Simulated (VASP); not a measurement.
Consider the following.

```
SrS
1.0
    0.00000     3.03117     3.03117
    3.03117     0.00000     3.03117
    3.03117     3.03117     0.00000
Sr S
1 1
Cartesian
  0.00000   0.00000   0.00000
  3.03117   3.03117   3.03117
```

These are PBE GGA, VASP's PBE PAW potentials (set 64) (plane waves; VASP) values and carry that method's errors. Numerical set-up: 480 eV cut-off, 8×8×8 Γ-centred mesh, Gaussian smearing of 0.050 eV, potentials Sr_sv S.

Each row applies one change to this cell, which was relaxed at other settings and keeps the small stress of the first row; at a fixed cut-off the stress holds a Pulay part, so it need not integrate to ΔE exactly. Stress is in GPa, positive when the cell is compressed; gaps are those on the k-mesh, and 0.00 means metallic.

| change | ΔE (meV/atom) | σxx | σyy | σzz | largest shear component, with its sign (GPa) | largest force (eV/Å) | gap (eV) |
|---|---|---|---|---|---|---|---|
| none | 0.0 | -0.01 | -0.01 | -0.01 | 0.00 | 0.000 | 2.50 |
| uniaxial strain of +1.5 % along x | 1.9 | -1.48 | -0.28 | -0.28 | 0.00 | 0.000 | 2.52 |
| uniaxial strain of -1.5 % along y | 2.4 | 0.28 | 1.78 | 0.28 | 0.00 | 0.000 | 2.44 |
| shear strain γ_xy = +3.0 % | 2.0 | 0.00 | 0.00 | -0.03 | -0.78 | 0.000 | 2.44 |
| isotropic strain of -1.5 % | 9.4 | 2.43 | 2.43 | 2.43 | 0.00 | 0.000 | 2.41 |
| biaxial strain of -3.0 % in the xz plane | 22.8 | 4.67 | 1.17 | 4.67 | 0.00 | 0.000 | 2.34 |
| biaxial strain of -4.0 % in the yz plane | 42.0 | 1.59 | 6.68 | 6.68 | 0.00 | 0.000 | 2.28 |
| atom 2 (S) moved by -0.075 Å along z | 3.7 | -0.03 | -0.03 | 0.29 | 0.00 | 0.198 | 2.51 |
| biaxial strain of -2.0 % in the yz plane | 9.9 | 0.77 | 2.91 | 2.91 | 0.00 | 0.000 | 2.40 |

Failed runs are left out, and for metals the shear rows, which the mesh's noise covers.

The compound is SrS in the rock salt structure.
